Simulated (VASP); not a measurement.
# Al(110): what the settings do to the work function

How far does the level below the vacuum of Al(110) depend on the numerical settings, and how far on the functional?

Calculated with VASP 6.6.1; PBEsol; plane waves and PAW (Al), in the first sound run; inputs show where later runs differ.

### Step 1. The structure

The cell holds 7 atoms: 7 Al. Cell: a = 4.050 Å, b = 2.864 Å, c = 26.591 Å, α = 90.0°, β = 90.0°, γ = 90.0°. Vacuum lies along c.

### Step 2. The base run

The base run sets the number that all others are held against.

The input, INCAR:

```
SYSTEM = Al
PREC = Normal
ENCUT = 350
EDIFF = 1E-06
NELM = 120
ISMEAR = 1
SIGMA = 0.1
LREAL = .FALSE.
ALGO = Normal
GGA = PS
NBANDS = 17
LORBIT = 11
LWAVE = .FALSE.
LCHARG = .FALSE.
KPAR = 4
IDIPOL = 3
LDIPOL = .TRUE.
DIPOL = 0.5 0.5 0.5
LVHAR = .TRUE.
LVACPOTAV = .TRUE.
NEDOS = 1500
```

The input, POSCAR:

```
Al
1.0
    4.0500000000      0.0000000000      0.0000000000
    0.0000000000      2.8637824638      0.0000000000
    0.0000000000      0.0000000000     26.5913473914
Al
7
Direct
    0.0000000000      0.0000000000      0.3384559597
    0.5000000000      0.5000000000      0.3923039731
    0.0000000000      0.0000000000      0.4461519866
    0.5000000000      0.5000000000      0.5000000000
    0.0000000000      0.0000000000      0.5538480134
    0.5000000000      0.5000000000      0.6076960269
    0.0000000000      0.0000000000      0.6615440403
```

The input, KPOINTS:

```
Automatic mesh
0
Gamma
6 9 1
0 0 0
```

Potentials, in the order of the species: Al (PBE family, release 64).

Run with:

```sh
$ mpirun -np 4 vasp_std
```

The log of the run:

```text
[banner, memory and clock lines left out]
running    4 mpi-ranks, on    1 nodes
 distrk:  each k-point on    1 cores,    4 groups
 distr:  one band on    1 cores,    1 groups

 POSCAR found type information on POSCAR Al
 POSCAR found :  1 types and       7 ions
|                                                                             |
|               ----> ADVICE to this user running VASP <----                  |
|                                                                             |
|     You enforced a specific xc type in the INCAR file but a different       |
|     [... a line on the potential file left out ...]
|     I HOPE YOU KNOW WHAT YOU ARE DOING!                                     |
|                                                                             |

 LDA part: xc-table for (Slater+PW92), standard interpolation
 POSCAR, INCAR and KPOINTS ok, starting setup
 FFT: planning ... GRIDC
 FFT: planning ... GRID_SOFT
 FFT: planning ... GRID
 WAVECAR not read
 entering main loop
       N       E                     dE             d eps       ncg     rms          rms(c)
DAV:   1     0.493558640864E+02    0.49356E+02   -0.52862E+03   680   0.625E+02
DAV:   2    -0.253089794863E+02   -0.74665E+02   -0.72275E+02   992   0.125E+02
DAV:   3    -0.280296751929E+02   -0.27207E+01   -0.26821E+01   876   0.262E+01
DAV:   4    -0.281320406278E+02   -0.10237E+00   -0.10226E+00  1192   0.595E+00
DAV:   5    -0.281346264156E+02   -0.25858E-02   -0.25857E-02  1138   0.774E-01    0.407E+00
DAV:   6    -0.270874095622E+02    0.10472E+01   -0.47686E+00   728   0.816E+00    0.235E+00
DAV:   7    -0.269424800431E+02    0.14493E+00   -0.84280E-01   814   0.464E+00    0.138E+00
DAV:   8    -0.268619262342E+02    0.80554E-01   -0.30661E-01   833   0.217E+00    0.386E-01
DAV:   9    -0.268607519263E+02    0.11743E-02   -0.24133E-02   827   0.744E-01    0.270E-01
DAV:  10    -0.268607464579E+02    0.54685E-05   -0.34283E-03  1033   0.275E-01    0.178E-01
DAV:  11    -0.268599998948E+02    0.74656E-03   -0.41795E-03   813   0.209E-01    0.602E-02
DAV:  12    -0.268601868320E+02   -0.18694E-03   -0.54548E-04   826   0.113E-01    0.330E-02
DAV:  13    -0.268608946760E+02   -0.70784E-03   -0.70991E-04   743   0.887E-02    0.231E-02
DAV:  14    -0.268614119754E+02   -0.51730E-03   -0.21327E-04   726   0.600E-02    0.141E-02
DAV:  15    -0.268618555667E+02   -0.44359E-03   -0.57437E-05   773   0.391E-02    0.111E-02
DAV:  16    -0.268619622860E+02   -0.10672E-03   -0.16925E-05   828   0.214E-02    0.726E-03
DAV:  17    -0.268620300579E+02   -0.67772E-04   -0.11077E-05   769   0.134E-02    0.155E-03
DAV:  18    -0.268620442658E+02   -0.14208E-04   -0.36124E-06   718   0.641E-03    0.233E-03
DAV:  19    -0.268620625836E+02   -0.18318E-04   -0.15060E-06   622   0.462E-03    0.124E-03
DAV:  20    -0.268620712174E+02   -0.86338E-05   -0.42211E-07   619   0.240E-03    0.160E-03
DAV:  21    -0.268620796313E+02   -0.84139E-05   -0.44748E-07   598   0.212E-03    0.694E-04
DAV:  22    -0.268620835966E+02   -0.39653E-05   -0.16582E-07   548   0.140E-03    0.188E-04
DAV:  23    -0.268620848464E+02   -0.12498E-05   -0.46521E-08   546   0.909E-04    0.261E-04
DAV:  24    -0.268620852579E+02   -0.41152E-06   -0.20511E-08   524   0.642E-04
|                                                                             |
|           W    W    AA    RRRRR   N    N  II  N    N   GGGG   !!!           |
|           W    W   A  A   R    R  NN   N  II  NN   N  G    G  !!!           |
|           W    W  A    A  R    R  N N  N  II  N N  N  G       !!!           |
|           W WW W  AAAAAA  RRRRR   N  N N  II  N  N N  G  GGG   !            |
|           WW  WW  A    A  R   R   N   NN  II  N   NN  G    G                |
|           W    W  A    A  R    R  N    N  II  N    N   GGGG   !!!           |
|                                                                             |
|     Did not find any points to average over, which means that no vacuum     |
|     field-free region was found. Please increase the size of  your cell     |
|     in the dimension of the dipole correction to obtain accurate            |
|     workfunction values.                                                    |
|                                                                             |

   1 F= -.26862085E+02 E0= -.26860776E+02  d E =-.392708E-02
```

The job ended after 24 s (4 MPI ranks of Intel Xeon Platinum 8488C (Sapphire Rapids), shared host; peak memory 0.79 GiB).

The logs omit lines about the potential files and the build; timing stands in the text.

From OUTCAR (step 2):

```text
ion  position               nearest neighbor table
   1  0.000  0.000  0.338-   2 2.86   2 2.86   2 2.86   2 2.86   3 2.86
   2  0.500  0.500  0.392-   1 2.86   1 2.86   1 2.86   1 2.86   4 2.86   3 2.86   3 2.86   3 2.86
                             3 2.86
   3  0.000  0.000  0.446-   5 2.86   4 2.86   4 2.86   4 2.86   4 2.86   1 2.86   2 2.86   2 2.86
                             2 2.86   2 2.86
   4  0.500  0.500  0.500-   3 2.86   5 2.86   3 2.86   5 2.86   3 2.86   5 2.86   3 2.86   5 2.86
                             2 2.86   6 2.86
   5  0.000  0.000  0.554-   3 2.86   4 2.86   4 2.86   4 2.86   4 2.86   7 2.86   6 2.86   6 2.86
                             6 2.86   6 2.86
   6  0.500  0.500  0.608-   7 2.86   7 2.86   7 2.86   7 2.86   4 2.86   5 2.86   5 2.86   5 2.86
                             5 2.86
   7  0.000  0.000  0.662-   6 2.86   6 2.86   6 2.86   6 2.86   5 2.86

  LATTYP: Found a simple orthorhombic cell.
 ALAT       =     2.8637824638
 B/A-ratio  =     1.4142135624
 C/A-ratio  =     9.2853936106

 Subroutine GETGRP returns: Found  8 space group operations
 (whereof  8 operations were pure point group operations)

The static configuration has the point symmetry D_2h.

 Found     20 irreducible k-points:

   k-points           NKPTS =     20   k-points in BZ     NKDIM =     20   number of bands    NBANDS=     17

   dimension x,y,z NGX =    20 NGY =   14 NGZ =  126
   dimension x,y,z NGXF=    40 NGYF=   28 NGZF=  252

   ENCUT  =  350.0 eV  25.72 Ry    5.07 a.u.   6.18  4.37 40.56*2*pi/ulx,y,z

   NELECT =      21.0000    total number of electrons

 k-points in reciprocal lattice and weights: Automatic mesh
   0.00000000  0.00000000  0.00000000       0.019
   0.16666667  0.00000000  0.00000000       0.037
   0.33333333  0.00000000  0.00000000       0.037
   0.50000000  0.00000000  0.00000000       0.019
   0.00000000  0.11111111  0.00000000       0.037
   0.16666667  0.11111111  0.00000000       0.074
   0.33333333  0.11111111  0.00000000       0.074
   0.50000000  0.11111111  0.00000000       0.037
   0.00000000  0.22222222  0.00000000       0.037
[...]
0.33333333  0.44444444  0.00000000       0.074
   0.50000000  0.44444444  0.00000000       0.037

 dipolmoment           0.000000      0.000000     -0.000000 electrons x Angstroem

 average (electrostatic) potential at core
       1 -79.8942       2 -79.7702       3 -79.7251       4 -79.7081       5 -79.7251
       6 -79.7702       7 -79.8942

 E-fermi :   0.4911

 k-point     1 :       0.0000    0.0000    0.0000
  band No.  band energies     occupation
    ...
      7      -1.4500      2.00000
      8      -1.1607      2.00000
      9      -0.7064      2.00000
     10       0.2837      2.01251
     11       0.2949      2.01807
     12       0.6447     -0.05199
     13       2.0034     -0.00000
     14       2.1793     -0.00000
     15       3.0043      0.00000
     16       3.8544      0.00000
    ...

 k-point     2 :       0.1667    0.0000    0.0000
  band No.  band energies     occupation
    ...
      6      -3.3967      2.00000
      7      -3.1533      2.00000
      8      -1.6429      2.00000
      9      -1.3054      2.00000
     10       0.4449      1.69612
     11       0.9254     -0.00000
     12       1.7725     -0.00000
     13       2.6940      0.00000
     14       2.7223      0.00000
     15       3.2495      0.00000
    ...

 k-point     3 :       0.3333    0.0000    0.0000
  band No.  band energies     occupation
    ...
      7      -3.8671      2.00000
      8      -2.6362      2.00000
      9      -2.0003      2.00000
     10      -0.2905      2.00000
     11       0.3402      2.05450
     12       1.9970     -0.00000
     13       2.8506      0.00000
     14       4.0833      0.00000
     15       5.0691      0.00000
     16       5.2144      0.00000
    ...

  Total       -2.5712432     -2.8738449     -2.5427213      0.0000000      0.0000000      0.0000000
  in kB      -13.3572897    -14.9292680    -13.2091221      0.0000000      0.0000000      0.0000000
  external PRESSURE =     -13.8318933 kB  Pullay stress =       0.0000000 kB

  energy-cutoff  :      350.00
  volume of cell :      308.41
      direct lattice vectors                 reciprocal lattice vectors
     4.050000000  0.000000000  0.000000000     0.246913580  0.000000000  0.000000000
     0.000000000  2.863782464  0.000000000     0.000000000  0.349188534  0.000000000
     0.000000000  0.000000000 26.591347391     0.000000000  0.000000000  0.037606218

 POSITION                                       TOTAL-FORCE (eV/Angst)
 -----------------------------------------------------------------------------------
      0.00000      0.00000      9.00000         0.000000      0.000000      0.447422
      2.02500      1.43189     10.43189        -0.000000      0.000000     -0.223904
      0.00000      0.00000     11.86378        -0.000000     -0.000000     -0.021685
      2.02500      1.43189     13.29567        -0.000000      0.000000      0.000000
      0.00000      0.00000     14.72756        -0.000000      0.000000      0.021685
      2.02500      1.43189     16.15946        -0.000000      0.000000      0.223904
      0.00000      0.00000     17.59135         0.000000      0.000000     -0.447422
 -----------------------------------------------------------------------------------
    total drift:                               -0.000000      0.000000     -0.000000

  FREE ENERGIE OF THE ION-ELECTRON SYSTEM (eV)
  ---------------------------------------------------
  free  energy   TOTEN  =       -26.8620852579 eV

  energy  without entropy=      -26.8581581775  energy(sigma->0) =      -26.86077623

 vacuum level on the upper side and lower side of the slab         4.530         4.530

 total charge
# of ion       s       p       d       tot
------------------------------------------
    1        0.477   0.281   0.000   0.758
    2        0.437   0.328   0.000   0.765
    3        0.432   0.339   0.000   0.770
    4        0.432   0.340   0.000   0.771
    5        0.432   0.339   0.000   0.770
    6        0.437   0.328   0.000   0.765
    7        0.477   0.281   0.000   0.758
--------------------------------------------------
tot          3.123   2.235   0.000   5.357

[... 3 further parts left out ...]
```

This run has no spin polarisation. Its electron count is odd, so without a moment it is a metal by construction. The PAW data sets were made with PBE, which is usual practice but a small mismatch for other functionals.

Numbers from this step:

```yaml
electronic_cycles: 24
electrons: 21
free_energy_toten: -26.86 eV
energy_at_zero_smearing: -26.86 eV
fermi_energy: 0.4911 eV
metallic: yes
dipole_moment: 0, 0, 0 e·Å
vacuum_levels: 4.53, 4.53 eV
work_functions_of_the_upper_and_lower_face: 4.039, 4.039 eV
highest_filled_level_below_the_vacuum: 4.039 eV
```

The planar average of the electrostatic potential oscillates, so the rows of the table below give means over windows of 1.48 Å about each position, cut where the curve ends. Its maxima inside the range that stand out by 2 % of the span (Å: eV): 9.7: -4.88, 11.2: -4.98, 12.6: -4.91, 14.0: -4.91, 15.4: -4.98, 16.9: -4.88. Its minima: 9.1: -10.1, 10.4: -10.5, 11.8: -10.5, 13.3: -10.6, 14.8: -10.5, 16.1: -10.5, 17.5: -10.1.

Zero at the Fermi level. The planar average of the electrostatic potential by height; means over each step:

```csv
height (Å),planar average of the electrostatic potential (eV)
0.74,4.04
2.22,4.04
3.70,4.04
5.18,4.03
6.66,3.87
8.14,-0.987
9.62,-7.78
11.10,-7.93
12.58,-7.91
14.06,-7.91
15.54,-7.92
17.02,-7.74
18.50,-0.577
19.98,3.89
21.46,4.04
22.94,4.04
24.42,4.04
25.90,4.04
```

Density of states in the PAW spheres, an atom over height of the layer and energy from the Fermi level.

Values in states/eV, 22 rows by 7 columns, each cell a mean:
```
0.119 0.092 0.059 0.079 0.059 0.092 0.119
0.164 0.124 0.138 0.115 0.138 0.124 0.164
0.131 0.116 0.078 0.098 0.078 0.116 0.131
0.116 0.080 0.100 0.088 0.100 0.080 0.116
0.100 0.076 0.094 0.086 0.094 0.076 0.100
0.084 0.082 0.086 0.071 0.086 0.082 0.084
0.105 0.115 0.091 0.107 0.091 0.115 0.105
0.139 0.099 0.100 0.107 0.100 0.099 0.139
0.111 0.094 0.097 0.095 0.097 0.094 0.111
0.077 0.069 0.096 0.086 0.096 0.069 0.077
0.082 0.099 0.081 0.077 0.081 0.099 0.082
0.109 0.100 0.065 0.091 0.065 0.100 0.109
0.134 0.099 0.126 0.097 0.126 0.099 0.134
0.041 0.049 0.055 0.067 0.055 0.049 0.041
0.078 0.082 0.103 0.090 0.103 0.082 0.078
0.075 0.076 0.049 0.059 0.049 0.076 0.075
0.089 0.081 0.075 0.060 0.075 0.081 0.089
0.092 0.065 0.071 0.080 0.071 0.065 0.092
0.031 0.069 0.073 0.066 0.073 0.069 0.031
0.060 0.063 0.051 0.083 0.051 0.063 0.060
0.046 0.065 0.048 0.047 0.048 0.065 0.046
0.063 0.074 0.072 0.072 0.072 0.074 0.063
```
Columns: height of the layer (Å) from 9 to 17.6; rows upwards: energy from the Fermi level (eV) from -7.9 to 0.5.

Force by atom:

```csv
atom,x (eV/Å),y (eV/Å),z (eV/Å),size
Al1,0.000,0.000,0.447,0.447
Al2,0.000,0.000,-0.224,0.224
Al3,0.000,0.000,-0.022,0.022
Al4,0.000,0.000,0.000,0.000
Al5,0.000,0.000,0.022,0.022
Al6,0.000,0.000,0.224,0.224
Al7,0.000,0.000,-0.447,0.447
```

The highest filled level lies 4.04 eV below the vacuum at the upper face.

The map of layer states is cut here 0.5 eV above the Fermi level, so it leaves out the states above that.

[end of part 1 of 5]

[Lines on the potential files, build, host, timing and source positions are cut from VASP's logs without a mark.]

[Logs are printed without paths, hosts, clocks, repeated set-up lines and the standing remarks that a program may print on its own settings, such as how far it seeks lower states.]

[Hosts, paths, dates, database ids (printed as entryN), source tags and the programs' standing remarks are cut or masked in the printed files.]

[Runs that stopped without an error message from VASP are left out.]

[In band tables of VASP the shares of atoms and orbitals are scaled to a sum of 1 inside the atoms' spheres.]
